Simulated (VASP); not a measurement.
Calculation: PBE GGA, VASP's PBE PAW potentials (set 64) (plane waves; VASP).

A VASP calculation is set up with these files.

**KPOINTS**
```
Automatic mesh
0
Gamma
1 1 1
0 0 0
```

**INCAR**
```
SYSTEM  =  Ga36N35
PREC  =  Normal; ENCUT  =  400; LREAL  =  Auto
LASPH  =  .True.; ISYM  =  0; NELECT  =  285.0
EDIFF  =  1E-6; NELM  =  100; NELMIN  =  4
ALGO  =  Fast; LMAXMIX  =  4
ISMEAR  =  0; SIGMA  =  0.05
GGA  =  PE
ISPIN  =  2; MAGMOM  =  71*0.0141; NUPDOWN  =  1
LWAVE  =  .True.; LCHARG  =  .False.; LORBIT  =  11
LHYPERFINE  =  .True.
```

### POSCAR
```
Ga36N35
1
    4.8683178927    -8.4321738171     0.0000000000
    4.8683178927     8.4321738171     0.0000000000
    0.0000000000     0.0000000000    10.5562839806
Ga N
36 35
Direct
  0.2229086876   0.1110287900   0.2485339284
  0.1111271353   0.2220590673   0.9998306879
  0.2214835270   0.1111032791   0.7493525246
  0.1106051959   0.2222164157   0.5000514389
  0.2238956397   0.4444725409   0.2493672022
  0.1111207689   0.5553041032   0.0004448473
  0.2208408434   0.4438967046   0.7507885460
  0.1116415277   0.5566877467   0.5005281365
  0.2223583463   0.7774345626   0.2489917367
  0.1109517616   0.8889761650   0.9997166967
  0.2222703990   0.7779625146   0.7503095778
  0.1115202118   0.8884474788   0.5000770663
  0.5551190867   0.1107080189   0.2488556121
  0.4441557799   0.2212651332   0.9981714233
  0.5560855336   0.1110281162   0.7493708767
  0.4480893010   0.2303052720   0.5006467386
  0.5552784921   0.4406499179   0.2520809158
  0.4445790599   0.5551540947   0.9994626895
  0.5554267148   0.4445817589   0.7511423090
  0.4483072957   0.5523603720   0.5042384048
  0.5552030527   0.7754176811   0.2492122689
  0.4447128663   0.8888693277   0.0000647104
  0.5560759731   0.7789659116   0.7508041420
  0.4433185095   0.8883960524   0.5003062505
  0.8887656854   0.1106025179   0.2490382520
  0.7776805692   0.2220335094   0.9996808477
  0.8887777368   0.1109058451   0.7503188326
  0.7778491988   0.2221526180   0.4999986121
  0.8885126307   0.4444437747   0.2492281986
  0.7779719074   0.5551999724   0.9991610996
  0.8893215540   0.4437414122   0.7502316339
  0.7705284457   0.5524424988   0.5031324258
  0.8879966616   0.7759117176   0.2488928790
  0.7778764971   0.8886987494   0.0001358062
  0.8892525697   0.7785927059   0.7502776668
  0.7777208114   0.8890235095   0.5003294709
  0.2246986535   0.1135595734   0.4380898234
  0.1111600605   0.2219466006   0.1884479686
  0.2216573069   0.1108017567   0.9370813455
  0.1106285527   0.2222794749   0.6877626948
  0.2253353017   0.4451764732   0.4388539687
  0.1113512583   0.5547073401   0.1890568502
  0.2218495772   0.4441434346   0.9384686178
  0.1111356296   0.5558033762   0.6880724625
  0.2220647773   0.7778077240   0.4375756694
  0.1105838041   0.8883655299   0.1884908620
  0.2222418867   0.7776714934   0.9385097820
  0.1111339428   0.8889373674   0.6876051903
  0.5550505424   0.1134357129   0.4383787083
  0.4424082994   0.2174904463   0.1845733029
  0.5558678864   0.1105669142   0.9371094553
  0.4443548493   0.2221939412   0.6887342222
  0.4444719182   0.5548058891   0.1868041636
  0.5556709082   0.4439198699   0.9385135377
  0.4435965033   0.5561703310   0.6918319450
  0.5549705230   0.7748775073   0.4385794187
  0.4450806283   0.8879847254   0.1887815184
  0.5557954947   0.7778578258   0.9385193077
  0.4443372253   0.8889464706   0.6877959330
  0.8887190646   0.1110504503   0.4376478913
  0.7776976754   0.2218686978   0.1883517046
  0.8888147907   0.1108258755   0.9384427605
  0.7780479712   0.2220372209   0.6876895668
  0.8864191230   0.4450201093   0.4387870406
  0.7797214279   0.5556965314   0.1860290013
  0.8893538314   0.4440471334   0.9379409123
  0.7785275101   0.5556950113   0.6906353789
  0.8864015721   0.7750143773   0.4382862770
  0.7777348582   0.8881974946   0.1886173358
  0.8889634279   0.7778443047   0.9379004544
  0.7778092405   0.8889681593   0.6880144727
```

POTCAR, in this order: Ga N (PBE.64 set). Program: vasp_gam. Read from the step before: WAVECAR.

What VASP printed:

OSZICAR:
```
       N       E                     dE             d eps       ncg     rms          rms(c)
DAV:   1    -0.413053015438E+03   -0.41305E+03   -0.19940E-05   856   0.176E-02    0.662E-03
RMM:   2    -0.413053013001E+03    0.24365E-05   -0.76780E-06   674   0.491E-03    0.191E-03
RMM:   3    -0.413053013094E+03   -0.93170E-07   -0.54809E-06   721   0.331E-03    0.199E-03
RMM:   4    -0.413053013009E+03    0.85518E-07   -0.47545E-07   511   0.142E-03
   1 F= -.41305301E+03 E0= -.41305301E+03  d E =-.693164E-15  mag=     1.0000
```

OUTCAR:
```
------------------------ aborting loop because EDIFF is reached ----------------------------------------
  FORCE on cell =-STRESS in cart. coord.  units (eV):
  Direction    XX          YY          ZZ          XY          YZ          ZX
  --------------------------------------------------------------------------------------
  Total       14.1775067     14.3850881     18.9554158      0.0533352      0.6440900      0.4771488
  in kB       26.2090273     26.5927695     35.0416347      0.0985974      1.1906869      0.8820738
  external PRESSURE =      29.2811438 kB  Pullay stress =       0.0000000 kB
  volume of cell :      866.68
      direct lattice vectors                 reciprocal lattice vectors
     4.868317893 -8.432173817  0.000000000     0.102704879 -0.059296690  0.000000000
     4.868317893  8.432173817  0.000000000     0.102704879  0.059296690  0.000000000
     0.000000000  0.000000000 10.556283981     0.000000000  0.000000000  0.094730305
 POSITION                                       TOTAL-FORCE (eV/Angst)
 -----------------------------------------------------------------------------------
      1.62571     -0.94339      2.62359        -0.021680      0.002628     -0.000368
      1.62206      0.93540     10.55450        -0.006034     -0.001253      0.001578
      1.61914     -0.93075      7.91038        -0.002334     -0.001975     -0.003657
      1.62028      0.94113      5.27868        -0.002198     -0.007771      0.003057
      3.25383      1.85994      2.63239        -0.007193     -0.003715     -0.003846
      3.24437      3.74543      0.00470        -0.004274      0.005424      0.002601
      3.23615      1.88085      7.92554        -0.002649      0.004212     -0.008266
      3.25364      3.75271      5.28372         0.001473      0.000160      0.001924
      4.86731      4.68050      2.62843         0.000731      0.005737      0.013835
      4.86797      6.56044     10.55329        -0.000208     -0.006511      0.000308
      4.86945      4.68569      7.92048        -0.008292      0.003455     -0.001522
      4.86816      6.55119      5.27896         0.013347     -0.014462      0.009071
      3.24146     -3.74735      2.62699        -0.003901     -0.008411     -0.007319
      3.23948     -1.87945     10.53698        -0.001791     -0.003085     -0.006803
      3.24772     -3.75280      7.91057         0.002106      0.004903     -0.003824
      3.30264     -1.83639      5.28497         0.001657     -0.009024      0.002636
      4.84850     -0.96657      2.66104        -0.006243      0.010447     -0.012637
      4.86702      0.93239     10.55061         0.003777     -0.006963      0.005599
      4.86836     -0.93466      7.92927         0.006334     -0.006425      0.010190
      4.87157      0.87739      5.32288         0.018803     -0.002823     -0.004610
      6.47788      1.85689      2.63076         0.004473      0.005480     -0.001808
      6.49230      3.74520      0.00068        -0.011565      0.001264      0.001913
      6.49941      1.87945      7.92570         0.002026      0.005818     -0.006235
      6.48321      3.75297      5.28137        -0.013720     -0.000423     -0.004509
      4.86524     -6.56161      2.62892         0.005780      0.001510      0.003299
      4.86693     -4.68531     10.55291         0.000028     -0.007207     -0.002902
      4.86678     -6.55915      7.92058         0.003594      0.001295      0.004194
      4.86833     -4.68573      5.27813        -0.000035     -0.022924      0.008229
      6.48926     -3.74447      2.63092        -0.004646     -0.008587     -0.005692
      6.49030     -1.87845     10.54743         0.005181      0.019138     -0.003006
      6.48977     -3.75721      7.91966         0.007894     -0.003458      0.014044
      6.44064     -1.83894      5.31121         0.000698     -0.002437      0.002179
      8.10043     -0.94512      2.62738         0.005728      0.000087      0.000749
      8.11342      0.93447      0.00143        -0.006383      0.009974     -0.002350
      8.11960     -0.93310      7.92014         0.005743     -0.002738     -0.004843
      8.11424      0.93852      5.28162         0.010787     -0.001434     -0.000641
      1.64675     -0.93714      4.62460        -0.008535     -0.003085     -0.001779
      1.62167      0.93417      1.98931         0.005345     -0.008728     -0.003538
      1.61852     -0.93475      9.89210        -0.015669     -0.000895     -0.000357
      1.62070      0.94146      7.26022        -0.002587     -0.004569     -0.002149
      3.26426      1.85374      4.63267         0.006726     -0.006047     -0.004610
      3.24258      3.73846      1.99574        -0.008524     -0.001279      0.005094
      3.24227      1.87442      9.90674        -0.003501      0.006387      0.005594
      3.24687      3.74952      7.26349         0.003412      0.004744     -0.005348
      4.86770      4.68612      4.61917         0.009648     -0.008728     -0.015493
      4.86320      6.55839      1.98976        -0.007843      0.000572     -0.005487
      4.86790      4.68348      9.90718         0.003293      0.000458      0.001110
      4.86867      6.55857      7.25856         0.002469     -0.003916      0.008220
      3.25440     -3.72377      4.62765         0.000505     -0.004694     -0.000680
      3.21260     -1.89655      1.94841        -0.000344     -0.005183     -0.006473
      3.24442     -3.75486      9.89239        -0.006022     -0.012419     -0.000312
      3.24497     -1.87330      7.27047         0.009493      0.003791     -0.010515
      4.86480      0.93036      1.97196        -0.000579      0.015949      0.013398
      4.86633     -0.94230      9.90722         0.000237      0.016893      0.003251
      4.86718      0.94924      7.30317         0.002156      0.009263     -0.003543
      6.47412      1.85429      4.62977        -0.003412      0.001262     -0.003483
      6.48979      3.73464      1.99283        -0.004720     -0.002784     -0.002755
      6.49265      1.87247      9.90728         0.009154      0.013693     -0.006135
      6.49085      3.74902      7.26057        -0.000984      0.001242      0.006038
      4.86720     -6.55744      4.61994        -0.007987     -0.003127      0.003997
      4.86621     -4.68685      1.98829         0.001957      0.004910     -0.000022
      4.86657     -6.56014      9.90647         0.005790     -0.001417     -0.000055
      4.86873     -4.68838      7.25945        -0.001851      0.000575     -0.003253
      6.48187     -3.72195      4.63196         0.004027      0.007628     -0.003882
      6.50124     -1.88902      1.96377        -0.006266      0.012262      0.011986
      6.49142     -3.75490      9.90117         0.001293     -0.007018      0.008055
      6.49542     -1.87896      7.29054         0.009254      0.007098      0.010460
      8.08830     -0.93924      4.62667         0.000328     -0.004417     -0.001788
      8.11029      0.93144      1.99110        -0.004793     -0.000945      0.000083
      8.11455     -0.93698      9.90074         0.011043      0.003197      0.008274
      8.11440      0.93731      7.26288         0.000468      0.009423     -0.004468
 -----------------------------------------------------------------------------------
    total drift:                               -0.031707     -0.003781     -0.351608
  FREE ENERGIE OF THE ION-ELECTRON SYSTEM (eV)
  ---------------------------------------------------
  free  energy   TOTEN  =      -413.0530130087 eV

  energy  without entropy=     -413.0530130087  energy(sigma->0) =     -413.05301301

 total charge

# of ion       s       p       d       tot
------------------------------------------
    1        1.007   1.351   0.359   2.718
    2        1.005   1.349   0.358   2.712
    3        1.005   1.354   0.360   2.719
    4        1.006   1.347   0.357   2.711
    5        1.006   1.347   0.357   2.711
    6        1.006   1.348   0.357   2.711
    7        1.006   1.359   0.362   2.726
    8        1.004   1.322   0.343   2.669
    9        1.008   1.349   0.358   2.715
   10        1.006   1.346   0.357   2.709
   11        1.006   1.345   0.357   2.708
   12        1.004   1.323   0.344   2.671
   13        1.007   1.350   0.359   2.716
...
```
(Selected blocks of OUTCAR.)

File OUTCAR:
```
 val. band max:        4.8781866552   @ k =   0.0000   0.0000   0.0000

 cond. band min:       5.3493365124   @ k =   0.0000   0.0000   0.0000


 Fermi energy:         5.1552011046

 spin component 1

 k-point     1 :       0.0000    0.0000    0.0000
  band No.  band energies     occupation
      1     -12.9291      1.00000
      2     -12.0756      1.00000
      3     -12.0704      1.00000
      4     -11.7025      1.00000
      5     -11.6988      1.00000
      6     -11.6903      1.00000
      7     -11.6897      1.00000
      8     -11.6810      1.00000
      9     -11.5002      1.00000
     10     -11.0562      1.00000
     11     -11.0527      1.00000
     12     -11.0402      1.00000
     13     -11.0377      1.00000
     14     -11.0224      1.00000
     15     -11.0076      1.00000
     16     -11.0044      1.00000
     17     -10.9954      1.00000
     18     -10.9928      1.00000
     19     -10.9920      1.00000
     20     -10.9698      1.00000
     21     -10.7927      1.00000
     22     -10.6628      1.00000
     23     -10.3917      1.00000
     24     -10.2962      1.00000
     25     -10.2938      1.00000
     26     -10.2401      1.00000
     27     -10.2361      1.00000
     28     -10.2213      1.00000
     29     -10.2165      1.00000
     30     -10.1950      1.00000
     31     -10.1554      1.00000
     32     -10.1547      1.00000
     33     -10.1512      1.00000
     34     -10.1495      1.00000
     35     -10.1383      1.00000
     36      -4.1609      1.00000
     37      -3.9047      1.00000
     38      -3.3929      1.00000
     39      -3.3679      1.00000
     40      -3.3653      1.00000
     41      -3.3456      1.00000
     42      -3.1906      1.00000
     43      -3.1882      1.00000
     44      -3.1702      1.00000
     45      -3.1470      1.00000
     46      -3.1383      1.00000
     47      -3.0377      1.00000
     48      -2.8659      1.00000
     49      -2.8599      1.00000
...
```

At this cut-off the stress carries a Pulay error, which pulls relaxed volumes low. The cell is charged, with a uniform compensating background.  The supercell is sampled at Γ alone, which is coarse: total energies, pressure and levels can be off, energies of defects by several tenths of an eV.

The cell is a supercell with a defect, built from GaN (wurtzite): vac_N, charge -2.
